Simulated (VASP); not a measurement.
Consider the following.

```
Gd
1.0
    1.82738    -3.16512     0.00000
    1.82738     3.16512     0.00000
    0.00000     0.00000     5.71007
Gd
2
Cartesian
  1.82738   1.05504   1.42752
  1.82738  -1.05504   4.28255
```

Calculation: PBE GGA, VASP's PBE PAW potentials (set 64) (plane waves; VASP). Settings: 480 eV cut-off, 10×10×6 Γ-centred mesh, first-order Methfessel-Paxton smearing of 0.10 eV, potentials Gd_3.

The 4f electrons are frozen in the core of the lanthanide potential, so the 4f levels and their magnetism are missing. The run is not spin-polarised. Energy and stress use the plane-wave basis of the starting cell.

**Question.** The ions, cell shape and volume at an external pressure of 30.0 GPa are relaxed. What does this cell relax into?

**Answer.** 
```
Gd
1.0
    1.55293    -2.68976     0.00000
    1.55293     2.68976     0.00000
    0.00000     0.00000     5.17895
Gd
2
Direct
  0.33333   0.66667   0.25000
  0.66667   0.33333   0.75000
```
Space group P6_3/mmc (194), at a tolerance of 0.03 Å.

**Question.** How do energy and volume change from the first to the last step?

**Answer.** The energy (σ→0) changes by +795.8 meV/atom and the volume by -34.5 %, in 12 ionic steps.

The compound is Gd in the hcp structure. This run relaxes it under an external pressure of 30 GPa. Symmetry was kept, so distortions that lower it aren't found. Nor are changes of stacking: real Gd leaves hcp for other close-packed stackings well below this pressure, so the relaxed cell is compressed hcp, not the stable phase.
